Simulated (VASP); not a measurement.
A run of VASP 6.6.1 is set up as follows.

Contents of INCAR:

```
SYSTEM = TePtS
  PREC = Accurate
  ENCUT = 520
  EDIFF = 1E-7
  ISMEAR = 0
  SIGMA = 0.05
  LREAL = .FALSE.
  LASPH = .TRUE.
  NELM = 100
  ALGO = Fast
  ISIF = 2
  LWAVE = .FALSE.
  LCHARG = .TRUE.
  LDIPOL = .TRUE.
  IDIPOL = 3
  DIPOL = 0.5 0.5 0.515
  GGA = PE
  IVDW = 12
  LELF = .TRUE.
  LVHAR = .TRUE.
  LVACPOTAV = .TRUE.
  NBANDS = 18
```

The input KPOINTS:

```
Automatic mesh
0
G
  9 9 1
  0 0 0
```

Contents of POSCAR:

```
TePtS
1.0
    3.7641803022      0.0000000000      0.0000000000
   -1.8820901511      3.2598757661      0.0000000000
    0.0000000000      0.0000000000     22.8243714667
Pt S Te
1 1 1
Direct
    0.0000000000      0.0000000000      0.5109954169
    0.3333333333      0.6666666667      0.4583778243
    0.6666666667      0.3333333333      0.5750156794
```

Potentials or basis: VASP PAW PBE potentials, release 64 (Pt, S, Te).

Launch:

```bash
$ cat potpaw_PBE.64/Pt/POTCAR potpaw_PBE.64/S/POTCAR potpaw_PBE.64/Te/POTCAR > POTCAR
$ mpirun -np 1 vasp_std > vasp.out
```

**Question.** Predict the dispersion energy per atom.

**Answer.** -0.311 eV.

**Question.** Predict the largest force.

**Answer.** 0.033 eV/Å.

Forces in eV/Å, atoms in the order of the input:
```
Pt   0.000  0.000  0.001
S    0.000  0.000  0.032
Te   0.000  0.000 -0.033
```

Timing: the PBE+D3(BJ) single point behind this (3 atoms in its input) took 2.8 min of wall time on one MPI rank of AMD EPYC 7R13 (Zen 3). The host was shared with other jobs, which can slow a run.
